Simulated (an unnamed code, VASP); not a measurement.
**GaP: VASP beside the unnamed code**

Wanted: the spread between two codes on one cell, functional and k mesh. The cell is taken from a series of runs on this material, whose earlier steps may have relaxed, scaled, displaced or heated it; both programs get it as it stands.

Calculated with the unnamed code; plane waves, with VASP 6.6.1 beside it; LDA.

## Step 1: Starting point

It takes space group F-43m (No. 216, cubic). Conventional cell: a = 5.391 Å, b = 5.391 Å, c = 5.391 Å, α = 90.00°, β = 90.00°, γ = 90.00°. Nearest to Ga lie 4 P at 2.33 Å. Nearest to P lie 4 Ga at 2.33 Å. Farther neighbours are not listed.

Structure file:

```cif
data_structure
_symmetry_space_group_name_H-M 'P 1'
_symmetry_Int_Tables_number 1
_cell_length_a 7.6234
_cell_length_b 7.6234
_cell_length_c 7.6234
_cell_angle_alpha 60.000
_cell_angle_beta 60.000
_cell_angle_gamma 60.000
_cell_volume 313.28
loop_
_atom_site_label
_atom_site_type_symbol
_atom_site_fract_x
_atom_site_fract_y
_atom_site_fract_z
_atom_site_occupancy
Ga1 Ga 0.00000 0.00000 0.00000 1
Ga2 Ga 0.00000 0.50000 0.00000 1
Ga3 Ga 0.50000 0.50000 0.00000 1
Ga4 Ga 0.50000 0.00000 0.00000 1
Ga5 Ga 0.00000 0.50000 0.50000 1
Ga6 Ga 0.00000 0.00000 0.50000 1
Ga7 Ga 0.50000 0.00000 0.50000 1
Ga8 Ga 0.50000 0.50000 0.50000 1
P9 P 0.87500 0.37500 0.87500 1
P10 P 0.87500 0.87500 0.87500 1
P11 P 0.37500 0.87500 0.87500 1
P12 P 0.37500 0.37500 0.87500 1
P13 P 0.87500 0.87500 0.37500 1
P14 P 0.87500 0.37500 0.37500 1
P15 P 0.37500 0.37500 0.37500 1
P16 P 0.37500 0.87500 0.37500 1
```

## Step 2: VASP: G0W0 gap, LDA

Quasiparticle shifts depend on high empty states and on the cores, so they are the hardest test of two PAW sets.

Lines of VASP's logs that name or quote its potential files are left out.

The run reads the wave functions of an earlier VASP run, which isn't shown here.

INCAR reads:

```
SYSTEM = GaP
PREC = Accurate
ENCUT = 430
ISMEAR = 0
SIGMA = 0.01
LREAL = .FALSE.
GGA = CA
NBANDS = 338
ALGO = EVGW0
NELMGW = 1
ENCUTGW = 52
NOMEGA = 64
PRECFOCK = Fast
NBANDSGW = 80
LWAVE = .FALSE.
LCHARG = .FALSE.
```

POSCAR reads:

```
GaP
1.0
    0.0000000000      5.3905533987     -5.3905533987
    5.3905533987      5.3905533987      0.0000000000
    5.3905533987      0.0000000000     -5.3905533987
Ga P
8 8
Direct
    0.0000000000      0.0000000000      0.0000000000
    0.0000000000      0.5000000000      0.0000000000
    0.5000000000      0.5000000000      0.0000000000
    0.5000000000      0.0000000000      0.0000000000
    0.0000000000      0.5000000000      0.5000000000
    0.0000000000      0.0000000000      0.5000000000
    0.5000000000      0.0000000000      0.5000000000
    0.5000000000      0.5000000000      0.5000000000
    0.8750000000      0.3750000000      0.8750000000
    0.8750000000      0.8750000000      0.8750000000
    0.3750000000      0.8750000000      0.8750000000
    0.3750000000      0.3750000000      0.8750000000
    0.8750000000      0.8750000000      0.3750000000
    0.8750000000      0.3750000000      0.3750000000
    0.3750000000      0.3750000000      0.3750000000
    0.3750000000      0.8750000000      0.3750000000
```

KPOINTS reads:

```
Automatic mesh
0
Gamma
2 2 2
0 0 0
```

The projector-augmented-wave data sets are Ga_d_GW and P_GW (LDA family, release 64).

Run with:

```sh
$ export OMP_NUM_THREADS=3
$ mpirun -np 1 vasp_std
```

Numbers of over 12 decimals in the logs are rounded to 6 here.

The program printed:

```text
[banner, memory and clock lines left out]
running    1 mpi-ranks, on    1 nodes
 distrk:  each k-point on    1 cores,    1 groups
 distr:  one band on    1 cores,    1 groups
 Offloading initialized ...    1 GPUs detected
 POSCAR found type information on POSCAR GaP
 POSCAR found :  2 types and      16 ions
|                                                                             |
|           W    W    AA    RRRRR   N    N  II  N    N   GGGG   !!!           |
|           W    W   A  A   R    R  NN   N  II  NN   N  G    G  !!!           |
|           W    W  A    A  R    R  N N  N  II  N N  N  G       !!!           |
|           W WW W  AAAAAA  RRRRR   N  N N  II  N  N N  G  GGG   !            |
|           WW  WW  A    A  R   R   N   NN  II  N   NN  G    G                |
|           W    W  A    A  R    R  N    N  II  N    N   GGGG   !!!           |
|                                                                             |
|     The default for ENCUTGWSOFT is different in this version of VASP.       |
|     please manually set ENCUTGWSOFT =52 in the INCAR file.                  |
|                                                                             |

 LDA part: xc-table for (Slater(with rela. corr.)+CA(PZ))
 , standard interpolation
 found WAVECAR, reading the header
 POSCAR, INCAR and KPOINTS ok, starting setup
 FFT: planning ... GRIDC
 FFT: planning ... GRID_SOFT
 FFT: planning ... GRID
 reading WAVECAR
 the WAVECAR file was read successfully
 initial charge from wavefunction

 The Fermi energy was updated, please check that it is located mid-gap
 values below the HOMO (VB) or above the LUMO (CB) will cause erroneous energies
 E-fermi :   5.2428

 calculate exact exchange contribution
 the WAVEDER file was read successfully
energies w=
    0.000    0.000    0.478    0.000    0.956    0.000    1.431    0.000
    1.903    0.000    2.371    0.000    2.834    0.000    3.292    0.000
    3.744    0.000    4.190    0.000    4.630    0.000    5.063    0.000
    5.491    0.000    5.913    0.000    6.330    0.000    6.742    0.000
    7.150    0.000    7.553    0.000    7.954    0.000    8.353    0.000
    8.750    0.000    9.147    0.000    9.544    0.000    9.942    0.000
   10.342    0.000   10.745    0.000   11.152    0.000   11.565    0.000
   11.985    0.000   12.413    0.000   12.850    0.000   13.299    0.000
   13.760    0.000   14.237    0.000   14.731    0.000   15.244    0.000
   15.780    0.000   16.341    0.000   16.931    0.000   17.554    0.000
   18.216    0.000   18.920    0.000   19.675    0.000   20.487    0.000
   21.366    0.000   22.323    0.000   23.370    0.000   24.525    0.000
   25.806    0.000   27.239    0.000   28.856    0.000   30.697    0.000
   32.813    0.000   35.276    0.000   38.181    0.000   41.658    0.000
   45.897    0.000   51.178    0.000   57.936    0.000   66.882    0.000
   79.270    0.000   97.525    0.000  127.047    0.000  182.773    0.000
 responsefunction array rank=     283
 LDA part: xc-table for (Slater(with rela. corr.)+CA(PZ))
 , standard interpolation

 allocating  64 responsefunctions rank=   283
 shmem allocating  64 responsefunctions rank=   283
 response function shared by NCSHMEM nodes    1
 Doing            64  frequencies on each core in blocks of            64
NQ=   1    0.0000    0.0000    0.0000,
|.........|.........|.........|.........|.........|.........|.........|.........
 performed        468000 updates of chi_q(r,r)
 total number of BLAS operations        300.28 Gflops
NQ=   2    0.5000    0.0000    0.0000,
|.........|.........|.........|.........|.........|.........|.........|.........
 performed       1207000 updates of chi_q(r,r)
 total number of BLAS operations        718.63 Gflops
NQ=   3    0.5000    0.5000    0.0000,
|.........|.........|.........|.........|.........|.........|.........|.........
 performed       1891000 updates of chi_q(r,r)
 total number of BLAS operations       1072.18 Gflops
 resolving degeneracies of screened two electron integrals

 calculate QP shifts <psi_nk| G(iteration)W_0 |psi_nk>: iteration 1
 entering main loop
```

OUTCAR, selected parts (step 2):

```text
ion  position               nearest neighbor table
   1  0.000  0.000  0.000-   9 2.33  10 2.33  11 2.33  13 2.33
   2  0.000  0.500  0.000-   9 2.33  10 2.33  12 2.33  14 2.33
   3  0.500  0.500  0.000-   9 2.33  11 2.33  12 2.33  15 2.33
   4  0.500  0.000  0.000-  10 2.33  11 2.33  12 2.33  16 2.33
   5  0.000  0.500  0.500-   9 2.33  13 2.33  14 2.33  15 2.33
   6  0.000  0.000  0.500-  10 2.33  13 2.33  14 2.33  16 2.33
   7  0.500  0.000  0.500-  11 2.33  13 2.33  15 2.33  16 2.33
   8  0.500  0.500  0.500-  12 2.33  14 2.33  15 2.33  16 2.33
   9  0.875  0.375  0.875-   1 2.33   2 2.33   3 2.33   5 2.33
  10  0.875  0.875  0.875-   1 2.33   2 2.33   4 2.33   6 2.33
  11  0.375  0.875  0.875-   1 2.33   3 2.33   4 2.33   7 2.33
  12  0.375  0.375  0.875-   2 2.33   3 2.33   4 2.33   8 2.33
  13  0.875  0.875  0.375-   1 2.33   5 2.33   6 2.33   7 2.33
  14  0.875  0.375  0.375-   2 2.33   5 2.33   6 2.33   8 2.33
  15  0.375  0.375  0.375-   3 2.33   5 2.33   7 2.33   8 2.33
  16  0.375  0.875  0.375-   4 2.33   6 2.33   7 2.33   8 2.33

  LATTYP: Found a face centered cubic cell.
 ALAT       =    10.7811067974

 Subroutine GETGRP returns: Found 24 space group operations
 (whereof 24 operations were pure point group operations)

The static configuration has the point symmetry T_d .

 Found      3 irreducible k-points:

   k-points           NKPTS =      3   k-points in BZ     NKDIM =      8   number of bands    NBANDS=    338

   dimension x,y,z NGX =    54 NGY =   54 NGZ =   54
   dimension x,y,z NGXF=   108 NGYF=  108 NGZF=  108

   ENCUT  =  430.0 eV  31.60 Ry    5.62 a.u.  12.89 12.89 12.89*2*pi/ulx,y,z

   NELECT =     144.0000    total number of electrons

  energy-cutoff  :      430.00
  volume of cell :      313.28
      direct lattice vectors                 reciprocal lattice vectors
     0.000000000  5.390553399 -5.390553399    -0.092754855  0.092754855 -0.092754855
     5.390553399  5.390553399  0.000000000     0.092754855  0.092754855  0.092754855
     5.390553399  0.000000000 -5.390553399     0.092754855 -0.092754855 -0.092754855

 k-points in reciprocal lattice and weights: Automatic mesh
   0.00000000  0.00000000  0.00000000       0.125
   0.50000000  0.00000000  0.00000000       0.500
   0.50000000  0.50000000  0.00000000       0.375

 E-fermi :   5.2428

 QP shifts <psi_nk| G(iteration)W_0 |psi_nk>: iteration 1
 for sc-GW calculations column KS-energies equals QP-energies in previous step
 and V_xc(KS)=  KS-energies - (<T + V_ion + V_H > + <T+V_H+V_ion>^1  + <V_x>^1)
 k-point   1 :       0.0000    0.0000    0.0000
  band No.  KS-energies  QP-energies   sigma(KS)   V_xc(KS)     V^pw_x(r,r')   Z            occupation Imag(sigma)
    ...
     69       3.3627       3.3915     -12.3281     -12.3656     -14.5332       0.7680       2.0000       0.0540
     70       4.5486       4.6279     -12.7891     -12.8911     -14.6839       0.7768       2.0000       0.0430
     71       4.5486       4.6279     -12.7891     -12.8911     -14.6839       0.7768       2.0000       0.0430
     72       4.5486       4.6279     -12.7891     -12.8911     -14.6839       0.7768       2.0000       0.0430
     73       5.9370       6.3757      -9.0587      -9.6165      -5.4399       0.7865       0.0000      -0.0528
     74       5.9370       6.3757      -9.0587      -9.6165      -5.4399       0.7865       0.0000      -0.0528
     75       5.9370       6.3757      -9.0587      -9.6165      -5.4399       0.7865       0.0000      -0.0528
     76       6.1420       7.0554     -10.1353     -11.3037      -6.5757       0.7818       0.0000      -0.0525
    ...

 k-point   2 :       0.5000    0.0000    0.0000
  band No.  KS-energies  QP-energies   sigma(KS)   V_xc(KS)     V^pw_x(r,r')   Z            occupation Imag(sigma)
    ...
     69       3.8396       3.8938     -12.4461     -12.5163     -14.4694       0.7717       2.0000       0.0483
     70       3.8396       3.8938     -12.4461     -12.5163     -14.4694       0.7717       2.0000       0.0483
     71       3.8396       3.8938     -12.4461     -12.5163     -14.4694       0.7717       2.0000       0.0483
     72       3.8396       3.8938     -12.4461     -12.5163     -14.4694       0.7717       2.0000       0.0483
     73       6.6424       7.5922     -10.1009     -11.3214      -6.4128       0.7782       0.0000      -0.0557
     74       6.6424       7.5922     -10.1009     -11.3214      -6.4128       0.7782       0.0000      -0.0557
     75       6.8242       7.4681      -9.4882     -10.3137      -5.7554       0.7800       0.0000      -0.0573
     76       6.8242       7.4681      -9.4882     -10.3137      -5.7554       0.7800       0.0000      -0.0573
    ...

 k-point   3 :       0.5000    0.5000    0.0000
  band No.  KS-energies  QP-energies   sigma(KS)   V_xc(KS)     V^pw_x(r,r')   Z            occupation Imag(sigma)
    ...
     69       3.2688       3.2932     -12.2464     -12.2783     -14.4082       0.7661       2.0000       0.0540
     70       3.2688       3.2932     -12.2464     -12.2783     -14.4082       0.7661       2.0000       0.0540
     71       3.2688       3.2932     -12.2464     -12.2783     -14.4082       0.7661       2.0000       0.0540
     72       3.2688       3.2932     -12.2464     -12.2783     -14.4082       0.7661       2.0000       0.0540
     73       6.5247       7.2169      -9.4543     -10.3378      -5.8160       0.7834       0.0000      -0.0541
     74       6.5247       7.2169      -9.4543     -10.3378      -5.8160       0.7834       0.0000      -0.0541
     75       7.6188       8.4447      -9.8698     -10.9369      -5.9665       0.7739       0.0000      -0.0650
     76       7.6188       8.4447      -9.8698     -10.9369      -5.9665       0.7739       0.0000      -0.0650
    ...
```

(Continued in part 2 of 2.)

[Lines on the potential files, build, host, timing and source positions are cut from VASP's logs without a mark.]

[Logs are printed without paths, hosts, clocks, repeated set-up lines and the standing remarks that a program may print on its own settings, such as how far it seeks lower states.]

[Hosts, paths, dates, database ids (printed as entryN), source tags and the programs' standing remarks are cut or masked in the printed files.]

[VASP runs that did not converge can be left out without a line of their own.]
